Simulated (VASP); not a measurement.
Here is the system:

```
CELL_PARAMETERS angstrom
      1.54592    -2.67762     0.00000
      1.54592     2.67762     0.00000
      0.00000     0.00000     4.95145
ATOMIC_POSITIONS crystal
  Al 0.66667 0.33333 0.50007
  Al 0.33333 0.66667 0.00007
  N  0.66667 0.33333 0.88193
  N  0.33333 0.66667 0.38193
```

Computed with LDA (Ceperley-Alder, Perdew-Zunger), VASP's LDA PAW potentials (set 64) (plane waves; VASP). Settings: 600 eV cut-off, 12×12×6 Γ-centred mesh, Gaussian smearing of 0.050 eV, potentials Al N.

Each row applies one change to this cell, which was relaxed at other settings and keeps the small stress of the first row; at a fixed cut-off the stress holds a Pulay part, so it need not integrate to ΔE exactly. Stress is in GPa, positive when the cell is compressed; gaps are those on the k-mesh, and 0.00 means metallic.

```csv
change,ΔE (meV/atom),σxx,σyy,σzz,"largest shear component, with its sign (GPa)",gap (eV)
none,0.0,-0.17,-0.17,-0.32,0.00,4.39
isotropic strain of +0.5 % with the ions relaxed,1.5,-3.35,-3.35,-3.19,0.00,4.26
isotropic strain of -0.5 % with the ions relaxed,1.5,3.20,3.20,2.74,0.00,4.53
isotropic strain of +1.0 % with the ions relaxed,6.0,-6.31,-6.31,-5.89,0.00,4.13
isotropic strain of -1.0 % with the ions relaxed,?,?,?,?,?,?
isotropic strain of +1.5 % with the ions relaxed,13.3,-9.09,-9.09,-8.43,0.00,4.01
isotropic strain of -1.5 % with the ions relaxed,14.2,10.62,10.62,9.50,0.00,4.80
isotropic strain of +2.0 % with the ions relaxed,23.2,-11.68,-11.68,-10.82,0.00,3.88
isotropic strain of -2.0 % with the ions relaxed,?,?,?,?,?,?
isotropic strain of +2.5 % with the ions relaxed,35.6,-14.10,-14.10,-13.06,0.00,3.75
isotropic strain of -2.5 % with the ions relaxed,40.7,19.04,19.04,17.10,0.00,4.92
isotropic strain of +3.0 % with the ions relaxed,50.5,-16.36,-16.36,-15.16,0.00,3.63
isotropic strain of -3.0 % with the ions relaxed,59.6,23.65,23.65,21.26,0.00,4.92
```

Some entries are withheld; supply them.

- isotropic strain of -1.0 % with the ions relaxed, ΔE (meV/atom): 6.2
- isotropic strain of -1.0 % with the ions relaxed, σxx: 6.81
- isotropic strain of -1.0 % with the ions relaxed, σyy: 6.81
- isotropic strain of -1.0 % with the ions relaxed, σzz: 5.99
- isotropic strain of -1.0 % with the ions relaxed, largest shear component, with its sign (GPa): 0.00
- isotropic strain of -1.0 % with the ions relaxed, gap (eV): 4.66
- isotropic strain of -2.0 % with the ions relaxed, ΔE (meV/atom): 25.7
- isotropic strain of -2.0 % with the ions relaxed, σxx: 14.70
- isotropic strain of -2.0 % with the ions relaxed, σyy: 14.70
- isotropic strain of -2.0 % with the ions relaxed, σzz: 13.19
- isotropic strain of -2.0 % with the ions relaxed, largest shear component, with its sign (GPa): 0.00
- isotropic strain of -2.0 % with the ions relaxed, gap (eV): 4.92

Failed runs are left out, and for metals the shear rows, which the mesh's noise covers.

The compound is AlN in the wurtzite structure.
